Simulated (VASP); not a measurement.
# LuSe (Immm) in VASP: single point with PBEsol

Aim: the single point of LuSe with PBEsol.

Everything below comes from runs of VASP 6.6.1. Logs are shortened: lines on timing, memory, paths and dates and some standing lists are left out, and cuts for length are marked.

### 1 The cell of the first run

The structure is orthorhombic, space group Immm (No. 71). The conventional cell has a = 3.896 Å, b = 4.033 Å, c = 5.552 Å, α = 90.00°, β = 90.00°, γ = 90.00°. Within 3.7 Å of Lu (site symmetry mmm) lie 6 Se at 2.78 to 2.80 Å. Se (site symmetry mmm) has 6 Lu at 2.78 to 2.80 Å within 3.7 Å.

### 2 Single point, PBEsol

INCAR

```
PREC = Accurate
ENCUT = 520
EDIFF = 1E-6
ISMEAR = 0
SIGMA = 0.15
LREAL = False
LASPH = True
NELM = 100
ALGO = Normal
ISIF = 2
LWAVE = False
LCHARG = False
GGA = PS
NBANDS = 22
```

KPOINTS

```
Automatic mesh
0
Gamma
  14 14 14
```

POSCAR

```
LuSe
1.0
   -0.0485760895      2.8035343055      2.7757765401
    2.8035343055     -0.0485760895      2.7757765401
    2.7549582160      2.7549582160      0.0000000000
Lu Se
1 1
Direct
    0.5000000000      0.5000000000      0.5000000000
    0.0000000000      0.0000000000      0.0000000000
```

Potentials or basis: VASP PAW PBE potentials, release 64 (Lu, Se).

Started as:

```sh
cat potpaw_PBE.64/Lu/POTCAR potpaw_PBE.64/Se/POTCAR > POTCAR
mpirun -np 1 vasp_std > vasp.out
```

OUTCAR:

```text
PREC = Accurate
   ENCUT = 520
   EDIFF = 1E-6
   ISMEAR = 0
   LREAL = False
   LASPH = True
   NELM = 100
   ISIF = 2
   GGA = PS

 ion  position               nearest neighbor table
   1  0.500  0.500  0.500-   2 2.78   2 2.78   2 2.80   2 2.80   2 2.80   2 2.80
   2  0.000  0.000  0.000-   1 2.78   1 2.78   1 2.80   1 2.80   1 2.80   1 2.80

  LATTYP: Found a body centered orthorhombic cell.
 ALAT       =     3.8960992728
 B/A-ratio  =     1.0352644837
 C/A-ratio  =     1.4249003148

  Lattice vectors:

 A1 = (   0.0485760895,  -2.8035343055,  -2.7757765401)
 A2 = (  -0.0485760895,   2.8035343055,  -2.7757765401)
 A3 = (   2.8035343055,  -0.0485760895,   2.7757765401)

Analysis of symmetry for initial positions (statically):
=====================================================================
 Subroutine PRICEL returns:
 Original cell was already a primitive cell.

 Routine SETGRP: Setting up the symmetry group for a
 body centered orthorhombic supercell.

 Subroutine GETGRP returns: Found  8 space group operations
 (whereof  8 operations were pure point group operations)
 out of a pool of  8 trial point group operations.

The static configuration has the point symmetry D_2h.

Analysis of symmetry for dynamics (positions and initial velocities):
=====================================================================
 Subroutine PRICEL returns:
 Original cell was already a primitive cell.

 Routine SETGRP: Setting up the symmetry group for a
 body centered orthorhombic supercell.

 Subroutine GETGRP returns: Found  8 space group operations
 (whereof  8 operations were pure point group operations)
 out of a pool of  8 trial point group operations.

The dynamic configuration has the point symmetry D_2h.

 Subroutine INISYM returns: Found  8 space group operations
 (whereof  8 operations are pure point group operations),
 and found     1 'primitive' translations

----------------------------------------------------------------------------------------

                                     Primitive cell

  volume of cell :      43.6210

  direct lattice vectors                    reciprocal lattice vectors
    -0.048576090  2.803534305  2.775776540    -0.175308782  0.175308782  0.180129774
     2.803534305 -0.048576090  2.775776540     0.175308782 -0.175308782  0.180129774
     2.754958216  2.754958216  0.000000000     0.181490956  0.181490956 -0.180129774

[... 74 lines left out ...]
   PREC   = accura    normal or accurate (medium, high low for compatibility)
   ISTART =      0    job   : 0-new  1-cont  2-samecut
   ICHARG =      2    charge: 1-file 2-atom 10-const
   ISPIN  =      1    spin polarized calculation?
   LNONCOLLINEAR =      F non collinear calculations
   LSORBIT =      F    spin-orbit coupling
   LASPH  =      T    aspherical Exc in radial PAW
   ENCUT  =  520.0 eV  38.22 Ry    6.18 a.u.   7.34  7.34  7.24*2*pi/ulx,y,z
   NELM   =    100;   NELMIN=  2; NELMDL= -5     # of ELM steps
   EDIFF  = 0.1E-05   stopping-criterion for ELM
   LREAL  =      F    real-space projection
   EDIFFG = 0.1E-04   stopping-criterion for IOM
   NSW    =      0    number of steps for IOM
   IBRION =     -1    ionic relax: 0-MD 1-quasi-New 2-CG
   NFREE  =      0    steps in history (QN), initial steepest desc. (CG)
   ISIF   =      2    stress and relaxation
   ISYM   =      2    0-nonsym 1-usesym 2-fastsym
   POTIM  = 0.5000    time-step for ionic-motion
   TEBEG  =    0.0;   TEEND  =   0.0 temperature during run
   PSTRESS=    0.0 pullay stress
   NELECT =      31.0000    total number of electrons
   NUPDOWN=      -1.0000    fix difference up-down
   EMIN   =  10.00;   EMAX   =-10.00  energy-range for DOS
   EFERMI =   0.00;   METHOD = LEGACY
   ISMEAR =     0;   SIGMA  =   0.15  broadening in eV -4-tet -1-fermi 0-gaus
   EFERMI_NEDOS =   21; number of points for ismear=-14 and -15
   IALGO  =     38    algorithm
   IMIX   =      4    mixing-type and parameters
     AMIX     =   0.40;   BMIX     =  1.00
     AMIX_MAG =   1.60;   BMIX_MAG =  1.00
  volume/ion in A,a.u.               =      21.81       147.18
  Fermi-wavevector in a.u.,A,eV,Ry     =   1.460932  2.760762 29.039233  2.134323
  Thomas-Fermi vector in A             =   2.577324
   LORBIT       =      0    0 simple, 1 ext, 2 COOP (PROOUT), +10 PAW based schemes
   GGA     = PS    functional components
   LHFCALC =     F    Hartree Fock is set to
   AEXX    =    0.0000 exact exchange contribution
   IVDW    =     0    specifies the selected vdW correction
   LEPSILON=     F    determine dielectric tensor
   LRPA    =     F    only Hartree local field effects (RPA)
 non-spin polarized calculation
 Gauss-broadening in eV      SIGMA  =   0.15
  energy-cutoff  :      520.00
  volume of cell :       43.62
 maximum number of plane-waves:      1200
 NGX is ok and might be reduce to    30
   NGX = 15   NGY = 15   NGZ = 15

 number of electron      30.9999999 magnetization

 Free energy of the ion-electron system (eV)
  ---------------------------------------------------
  ext. energy  EPLUGINS =         0.00000000
  ---------------------------------------------------
  free energy    TOTEN  =       -12.03069470 eV

  energy without entropy =      -12.01936534  energy(sigma->0) =      -12.02503002

 E-fermi :   5.6822     XC(G=0): -11.2158

 val. band max:        5.6818394466   @ k =  -0.0714   0.0000   0.1429
 cond. band min:       5.6874150506   @ k =   0.0000   0.0000   0.1429
 fundamental gap:      0.0055756040
 Fermi energy:         5.6821935042

 k-point     1 :       0.0000    0.0000    0.0000
  band No.  band energies     occupation
      1     -51.6503      2.00000
      2     -22.3279      2.00000
      3     -22.3154      2.00000
      4     -22.3027      2.00000
      5     -10.1358      2.00000
      6      -0.5364      2.00000
[... 589 lines left out ...]
     21      11.1218      0.00000
     22      13.2472      0.00000

 [... further k-points ...]
[... 5 lines left out ...]
  --------------------------------------------------------------------------------------
  -------------------------------------------------------------------------------------
  Total       -0.5371224     -0.5371224      0.0098916      0.0712934      0.0000000      0.0000000
  in kB      -19.7282263    -19.7282263      0.3633134      2.6185709      0.0000000      0.0000000
  external PRESSURE =     -13.0310464 kB  Pullay stress =       0.0000000 kB

 VOLUME and BASIS-vectors are now :
 -----------------------------------------------------------------------------
  energy-cutoff  :      520.00
  volume of cell :       43.62
      direct lattice vectors                 reciprocal lattice vectors
    -0.048576090  2.803534305  2.775776540    -0.175308782  0.175308782  0.180129774
     2.803534305 -0.048576090  2.775776540     0.175308782 -0.175308782  0.180129774
     2.754958216  2.754958216  0.000000000     0.181490956  0.181490956 -0.180129774

 POSITION                                       TOTAL-FORCE (eV/Angst)
 -----------------------------------------------------------------------------------
      2.75496      2.75496      2.77578         0.000000     -0.000000      0.000000
      0.00000      0.00000      0.00000         0.000000      0.000000     -0.000000
 -----------------------------------------------------------------------------------
    total drift:                                0.000000     -0.000000      0.000000

  FREE ENERGIE OF THE ION-ELECTRON SYSTEM (eV)
  ---------------------------------------------------
  free  energy   TOTEN  =       -12.0306947036 eV

  energy  without entropy=      -12.0193653397  energy(sigma->0) =      -12.02503002
```

OSZICAR:

```text
N       E                     dE             d eps       ncg     rms          rms(c)
DAV:   1     0.141023956480E+03    0.14102E+03   -0.12447E+04 25376   0.432E+03
DAV:   2     0.173141428580E+01   -0.13929E+03   -0.13204E+03 21490   0.494E+02
DAV:   3    -0.116462012920E+02   -0.13378E+02   -0.13147E+02 26566   0.883E+01
DAV:   4    -0.122087247935E+02   -0.56252E+00   -0.55703E+00 26876   0.151E+01
DAV:   5    -0.122245732749E+02   -0.15848E-01   -0.15840E-01 24950   0.240E+00    0.633E+00
DAV:   6    -0.120605861995E+02    0.16399E+00   -0.34475E-01 30988   0.278E+01    0.351E+00
DAV:   7    -0.120337912297E+02    0.26795E-01   -0.17024E-01 29976   0.441E+00    0.879E-01
DAV:   8    -0.120306680855E+02    0.31231E-02   -0.17153E-02 30266   0.279E+00    0.125E-01
DAV:   9    -0.120306435087E+02    0.24577E-04   -0.16282E-03 30336   0.743E-01    0.754E-02
DAV:  10    -0.120306958249E+02   -0.52316E-04   -0.21843E-04 29510   0.214E-01    0.197E-02
DAV:  11    -0.120306945711E+02    0.12538E-05   -0.21924E-05 31734   0.853E-02    0.512E-03
DAV:  12    -0.120306947036E+02   -0.13244E-06   -0.29780E-06 21396   0.115E-02
   1 F= -.12030695E+02 E0= -.12025030E+02  d E =-.113294E-01
```

stdout:

```text
POSCAR found type information on POSCAR LuSe
 POSCAR found :  2 types and       2 ions
 scaLAPACK will be used
 -----------------------------------------------------------------------------
|                                                                             |
|                                                                             |
|     You enforced a specific xc type in the INCAR file but a different       |
|     I HOPE YOU KNOW WHAT YOU ARE DOING!                                     |
|                                                                             |
 -----------------------------------------------------------------------------

 LDA part: xc-table for (Slater+PW92), standard interpolation
 POSCAR, INCAR and KPOINTS ok, starting setup
 FFT: planning ... GRIDC
 FFT: planning ... GRID_SOFT
 FFT: planning ... GRID
 WAVECAR not read
 entering main loop
```

It took 5.9 min on 1 thread of AMD EPYC 7R43 (Zen 3), shared host; peak memory 0.51 GiB.

Results:

| Quantity | Value |
| --- | --- |
| Free energy | -12.0307 eV |
| Pressure | -1.3 GPa |
| Band gap on the k mesh | zero (an odd number of electrons rules out a gap without spin polarisation) |

Stress tensor (GPa, compression positive):
```
-1.97  0.26  0.00
 0.26 -1.97  0.00
 0.00  0.00  0.04
```

Caveat: the PAW data sets were made with another functional, which shifts forces and pressure a little; spin-orbit coupling is left out, which moves the levels of the heavy elements.
